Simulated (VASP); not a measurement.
A cell of GaN (wurtzite) near equilibrium:

```xyz
4
Lattice="1.6096 -2.7879 0.0000 1.6096 2.7879 0.0000 0.0000 0.0000 5.2415" Properties=species:S:1:pos:R:3 pbc="T T T"
Ga     1.6096    -0.9293     2.6210
Ga     1.6096     0.9293     0.0003
N      1.6096    -0.9293     4.5965
N      1.6096     0.9293     1.9758
```

These are PBE GGA, VASP's PBE PAW potentials (set 64) (plane waves; VASP) values and carry that method's errors.

| run | ΔE (meV/atom) | σxx | σyy | σzz | largest shear component, with its sign (GPa) |
|---|---|---|---|---|---|
| as it is | 0.0 | -0.15 | -0.15 | 0.01 | 0.00 |
| after one change | 24.9 | -10.65 | -4.76 | -11.32 | 0.00 |
Stress is in GPa, positive when the cell is compressed.

Problem. Which change was made?
A) isotropic strain of -4.0 %
B) biaxial strain of +3.0 % in the xz plane with the ions relaxed
C) uniaxial strain of -1.0 % along y
D) biaxial strain of +2.0 % in the xy plane

Solution. B, biaxial strain of +3.0 % in the xz plane with the ions relaxed

The compound is GaN in the wurtzite structure.
